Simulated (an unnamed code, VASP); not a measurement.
## Cross-check of RePt (Pt-Re stack, (100) layers) between VASP and the unnamed code

One calculation is typed for both programs; each brings its own data sets. How far apart do they land? The cell is taken from a series of runs on this material, whose earlier steps may have relaxed, scaled, displaced or heated it; both programs get it as it stands.

Program: the unnamed code. Level of theory: plane waves, with VASP 6.6.1 beside it; LDA. Results are calculated unless marked as measured.

### Step 1. The structure

The cell holds 2 atoms: 1 Pt and 1 Re. Its edges and angles: a = 2.617 Å, b = 2.617 Å, c = 27.689 Å, α = 90.0°, β = 90.0°, γ = 90.0°. It derives from RePt. Vacuum lies along c.

### Step 2. The unnamed code: zone-centre phonons, LDA

The unnamed code runs on its PAW soft_1 files.

Second derivatives magnify differences that forces hide, and they need a tight electronic threshold.

Input file input.yaml:

```yaml
crystal:
  lattice:
    - [2.6168710602, 0.0, 0.0]
    - [0.0, 2.6168710602, 0.0]
    - [0.0, 0.0, 27.6888403229]
  atoms:
    - { symbol: Pt, position: [0.0, 0.0, 0.1998201224] }
    - { symbol: Re, position: [0.5, 0.5, 0.2676758019] }
  periodic: [true, true, false]
kpoints:
  mp_grid: { grid: [6, 6, 1] }
hamiltonian:
  xc: lda
  pseudopotentials: { kind: paw, paw: { folder: soft_1 }, xc_functional: pbe }
scf:
  occupations: { method: methfessel_paxton, width: 0.2 }
output:
  eigenvalues: true
phonons:
  method: dfpt
  qmesh: [2, 2, 1]
  temperatures: { t_max: 1000, t_step: 50 }
  qpath:
    path: [[0.0, 0.0, 0.0], [0.0, 0.5, 0.0], [0.5, 0.5, 0.0], [0.0, 0.0, 0.0]]
    npoints: 10
```

On the command line:

```bash
$ dft run input.yaml --threads 4 --pin off --max-ram 12288MiB --backend cpu --events-out ev --progress --plain --runs-dir out
```

Numbers of over 12 decimals in the logs are rounded to 6 here.

The program printed:

```text
Engine: dft, aarch64-unknown-linux-gnu
Pseudopotentials: kind: paw
Pseudopotential: Pt, paw, valence charge 18, recommended cutoff 420 eV (normal), soft_1/Pt.paw
Pseudopotential: Re, paw, valence charge 15, recommended cutoff 420 eV (normal), soft_1/Re.paw
Functional definition: SPW92
  exchange = slater_x
  correlation = pw_c
Crystal: 2 atoms, lattice volume = 189.614 Å³
Basis set: ecut = 420 eV, 3737 PW (Γ), exchange–correlation on 36×36×384 points (8 copies of the dense FFT grid, shifted against one another)
Bands: 21, of which v1, the nominal top of the filled ones, is band 17 counted from 1 (16 counted from 0)
Symmetry: 8 space group operations
k-points: 10 of 36
Non-local potential: Pt, projectors of the file, l = 0: 3, l = 1: 2, l = 2: 2, l = 3: 1
Non-local potential: Re, projectors of the file, l = 0: 3, l = 1: 2, l = 2: 2, l = 3: 1
PAW form: soft (Blöchl's): semilocal exchange-correlation on the pseudo side does not see the compensation charge
PAW frozen core: Pt, regenerated for the run's functional, and the local potential with it (the file was generated under x = pbe(κ = 0.804, μ = 0.219515), c = pbe(β = 0.066725))
PAW frozen core: Re, regenerated for the run's functional, and the local potential with it (the file was generated under x = pbe(κ = 0.804, μ = 0.219515), c = pbe(β = 0.066725))
PAW one-centre angular grid: Pt, 590 points (default); XC on 64 Gauss nodes
PAW one-centre angular grid: Re, 590 points (default); XC on 64 Gauss nodes
Initial density: superposition of atomic densities (neutral atoms: chi_scale 0, normalization atom)
Initial wavefunctions: pseudopotential atomic-orbital guess
Functional: x = slater, c = lda
SCF iter   1: F=—  HF=-22853.634424 eV  |F-HF|=—  |Δ(HF+E_count)|=         —  Δρ=5.41e-2  dr2=2.23e1  ethr=3.10e-3  ⟨swp⟩=13.1  Hψ=1840  notcnv=0
preconditioner: auto → LDOS  [insulator: Δε(μ)=0.168 eV  Ē_g=6.554 eV  σ=0.200 eV  W_gap=0.55  n_scr=16 (ndim 8)  ℏωp=11.1 eV  f_vac=0.771  D(μ)=3.48/eV (n_scr^D=16)  ε∞_Penn≈3.9  β→1.0]
SCF iter   2: F=—  HF=-22853.119433 eV  |F-HF|=—  |Δ(HF+E_count)|=   5.15e-1  S|Δr|=    0.00e0  Δρ=4.35e-2  dr2=4.10e0  ethr=3.10e-3  ⟨swp⟩=4.7  Hψ=737  notcnv=0  defer=1
SCF iter   3: F=—  HF=-22852.069240 eV  |F-HF|=—  |Δ(HF+E_count)|=    1.05e0  S|Δr|=    0.00e0  Δρ=9.04e-3  dr2=2.96e-1  ethr=3.10e-3  ⟨swp⟩=3.4  Hψ=643  notcnv=0
SCF iter   4: F=—  HF=-22852.071161 eV  |F-HF|=—  |Δ(HF+E_count)|=   1.92e-3  S|Δr|=    0.00e0  Δρ=3.47e-3  dr2=1.59e-1  ethr=8.98e-4  ⟨swp⟩=2.0  Hψ=291  notcnv=0
SCF iter   5: F=—  HF=-22852.067754 eV  |F-HF|=—  |Δ(HF+E_count)|=   3.41e-3  S|Δr|=    0.00e0  Δρ=1.29e-3  dr2=2.69e-2  ethr=4.83e-4  ⟨swp⟩=1.6  Hψ=248  notcnv=0
SCF iter   6: F=—  HF=-22852.067805 eV  |F-HF|=—  |Δ(HF+E_count)|=   5.09e-5  S|Δr|=    0.00e0  Δρ=4.72e-4  dr2=2.51e-3  ethr=8.15e-5  ⟨swp⟩=2.6  Hψ=336  notcnv=0
SCF iter   7: F=—  HF=-22852.067804 eV  |F-HF|=—  |Δ(HF+E_count)|=   7.60e-7  S|Δr|=    0.00e0  Δρ=1.11e-4  dr2=7.51e-5  ethr=7.62e-6  ⟨swp⟩=2.8  Hψ=351  notcnv=0
SCF iter   8: F=—  HF=-22852.067801 eV  |F-HF|=—  |Δ(HF+E_count)|=   3.13e-6  S|Δr|=    0.00e0  Δρ=8.79e-5  dr2=2.99e-5  ethr=2.27e-7  ⟨swp⟩=4.2  Hψ=508  notcnv=0
SCF iter   9: F=—  HF=-22852.067810 eV  |F-HF|=—  |Δ(HF+E_count)|=   8.77e-6  S|Δr|=    0.00e0  Δρ=1.50e-5  dr2=3.22e-6  ethr=9.07e-8  ⟨swp⟩=3.1  Hψ=371  notcnv=0
SCF iter  10: F=—  HF=-22852.067802 eV  |F-HF|=—  |Δ(HF+E_count)|=   8.17e-6  S|Δr|=    0.00e0  Δρ=6.13e-6  dr2=3.82e-7  ethr=9.77e-9  ⟨swp⟩=3.1  Hψ=383  notcnv=0
SCF iter  11: F=—  HF=-22852.067802 eV  |F-HF|=—  |Δ(HF+E_count)|=   2.13e-7  S|Δr|=    0.00e0  Δρ=2.47e-6  dr2=2.45e-8  ethr=1.16e-9  ⟨swp⟩=3.3  Hψ=384  notcnv=0
SCF iter  12: F=—  HF=-22852.067802 eV  |F-HF|=—  |Δ(HF+E_count)|=   1.44e-8  S|Δr|=    0.00e0  Δρ=7.62e-7  dr2=1.10e-9  ethr=7.42e-11  ⟨swp⟩=3.7  Hψ=464  notcnv=0
SCF iter  13: F=—  HF=-22852.067802 eV  |F-HF|=—  |Δ(HF+E_count)|=   4.61e-9  S|Δr|=    0.00e0  Δρ=2.27e-7  dr2=1.83e-10  ethr=3.33e-12  ⟨swp⟩=3.7  Hψ=523  notcnv=0
SCF iter  14: F=-22852.067802 eV  HF=-22852.067802 eV  |F-HF|=7.28e-11  |Δ(HF+E_count)|=  7.20e-10  S|Δr|=    0.00e0  Δρ=3.96e-8  dr2=4.02e-12  ethr=1.00e-12  ⟨swp⟩=14.4  Hψ=1969  notcnv=0
SCF 1 converged in 14 iterations: F = -22852.067802 eV  dr2 = 4.02e-12
  greatest PAW one-centre occupation: 1.000 electrons in one spin orbital (limit 2), on the Pt atom at site 0 (counted from 0), in its partial waves of l = 0
phonons: the bands overlap, so this run is a metal and interpolates without the dipole-dipole term. If the crystal is really an insulator or semiconductor, its LO-TO splitting is missing
NSCF: frozen V_eff on 10 k-points
WARN: eigensolver did not converge (k=7): 1 band(s) unlocked after 2 eigensolves, warm-restarted (20 sweeps on the last) at ethr=1.58e-12 eV (storage-precision floor; scheduled 1.00e-12 eV) (lowest unlocked band 20, counted from 0; max residual 6.26e-4 eV among the unlocked bands, 6.26e-4 eV over every band; other slots of this pass that fall short are told together in one closing line; warning suppressed until the next SCF loop or pass starts)
WARN: eigensolver did not converge in 2 slots of this pass, the one above among them; of largest residual over every band (k=7): 1 band(s) unlocked (lowest unlocked band 20, counted from 0; max residual 6.26e-4 eV among the unlocked bands, 6.26e-4 eV over every band); of lowest unlocked band (k=7): band 20
NSCF: frozen V_eff on 16 k-points
DFPT response loops at q = (0, 0, 0) (fractional): preconditioner auto → none (partly filled bands, converged f_vac=0.772); β = 0.50; Broyden in place of MSR1
NSCF: frozen V_eff on 32 k-points
DFPT response loops at q = (0, -0.5, 0) (fractional): mixed as the last ones told, above
NSCF: frozen V_eff on 32 k-points
DFPT response loops at q = (-0.5, -0.5, 0) (fractional): mixed as the last ones told, above
SCF converged after 14 iterations
Stability not checked: this state was not tested for a lower state beside it, because cold or Methfessel-Paxton smearing, or corrected tetrahedra, fill the levels in a way that the test cannot read (fill_not_monotonic; see scf.lower_state_search)
Free energy (F): -22852.067802 eV
Harris-Foulkes:  -22852.067802 eV  (|F-HF|=7.28e-11)
Internal energy: -22852.076603 eV  (E = F + TS)
E sigma→0 (E₀):  -22852.070002 eV
Entropy (-TS):   0.008801 eV (4.400 meV/atom)
Fermi energy:    -5.680799 eV
--- Per-component energies (eV) ---
  E_band       = -1179.948530
  E_kinetic    = 1120.157603
  E_local      = -84804.073092  (includes V_loc(G=0)·N_el)
  E_nonlocal   = 299.308120
  E_hartree    = 41623.031846
  E_xc         = -583.100404
  E_vxc        = -559.016456  (∫ρ·V_xc dr)
  E_paw        = -17654.415349  (= ΣΔE_a)
  E_vpaw       = -482.389294  (= ΣTr[D̂ρ^β])
  E_aug_tail   = 0.001122  (compensation charges beyond the density's cutoff)
  E_ewald      = 37146.230474
  E_core_change = 0.783078  (= ΣΔE_core)
  E_smearing   = 0.008801  (= −TS)
  E_closure    = -0.000000  (closes the sum)
  Σ components = -22852.067802   (vs F -22852.067802, Δ=0.00e0)
--- Band table (eV; the first three rows and the last of 10) ---
  k-point 0: bands = [... 13 lower, -8.1354, -7.9988, -7.1090, -6.2490, -4.4379, -3.7881, -3.7881, -2.5329]
  k-point 1: bands = [... 13 lower, -8.0747, -7.7272, -6.9802, -6.6066, -5.7426, -3.7104, -3.3031, -1.8980]
  k-point 2: bands = [... 13 lower, -8.2926, -7.8775, -7.7149, -5.4810, -4.5925, -4.4515, -3.4910, -0.0368]
  k-point 9: bands = [... 13 lower, -6.4824, -6.4401, -4.4624, -4.4195, -0.4089, -0.4089, -0.1436, 3.7834]
--- Phonons (Γ-DFPT): 4 representative perturbations + reference (Σ response iterations 20) ---
  ASR residual: 3.850e-5 → 0.000e0 eV/Å²; symmetrization residual: 3.399e-5 eV/Å²
  ASR residual per site (eV/Å²): 2.30e-5 3.85e-5
  Γ frequencies (cm⁻¹): 0.00 0.00 0.00 132.31 132.31 189.41
--- Phonons (arbitrary-q DFPT): 3 irreducible q on the 2×2×1 mesh ---
  q = [0.0000, 0.0000, 0.0000] (star 1, of the zone-centre solve; hermiticity 5.41e-6, symmetrization 6.14e-13): -0.00 -0.00 0.00 132.31 132.31 189.41
  q = [0.0000, -0.5000, 0.0000] (star 2, 6 solved perturbations on 16 of 36 k-point pairs; hermiticity 3.48e-6, symmetrization 1.63e-9): -93.39 -49.78 84.81 99.04 150.15 212.14
  q = [-0.5000, -0.5000, 0.0000] (star 1, 4 solved perturbations in 52 linear systems a pass and spin channel, the states on 16 of 36 k-point pairs; hermiticity 5.15e-7, symmetrization 1.80e-9): -173.57 -173.57 136.80 141.04 214.70 214.70
  sum rule: each row above includes the acoustic sum rule's correction from the zone centre's row sums; it moved no ω² by more than (0.24 cm⁻¹)²
  mesh force constants: q→R imaginary residual 1.54e-17; ASR residual 3.850e-5 → 0.000e0 eV/Å²; symmetrization residual 7.105e-15 eV/Å²
  interpolated dispersion: 31 rows × 6 modes
  density of states and harmonic sums: on the 24×24×1 q-mesh, interpolated from the force constants of a 2×2×1 supercell (no non-analytic term)
  largest difference from the sums on the solved wave vectors: F 6.34e-2 eV, S 8.84e-5 and C_V 2.51e-5 eV/K
  zero-point energy: 0.035978 eV/cell   skipped modes (ω ≤ 0): 179, of them read as no rigid motion or as one in doubt: 176 (1.955e0 modes/cell left out, lowest -173.57 cm⁻¹)   left out of the sums: 3.27e-1 of the cell's modes: C_V's classical limit lies that fraction below 3 k_B per atom; for a crystal, a wire or a layer, F and S can be off by more, and a phonons.interpolated_qmesh denser along its periods is the remedy for the sampling
```

Elapsed: 26 s, on 4 threads of Arm Neoverse V2, shared host; peak memory 0.63 GiB.

In the SCF lines HF is the Harris–Foulkes energy and dr2 the Hartree energy of the density residual, in eV; the loop may stop once dr2 is under the threshold and the program's other checks hold. Hψ counts applications of the Hamiltonian.

[end of part 1 of 2]

[Lines on the potential files, build, host, timing and source positions are cut from VASP's logs without a mark.]

[Logs are printed without paths, hosts, clocks, repeated set-up lines and the standing remarks that a program may print on its own settings, such as how far it seeks lower states.]

[Hosts, paths, dates, database ids (printed as entryN), source tags and the programs' standing remarks are cut or masked in the printed files.]

[VASP runs that did not converge can be left out without a line of their own.]
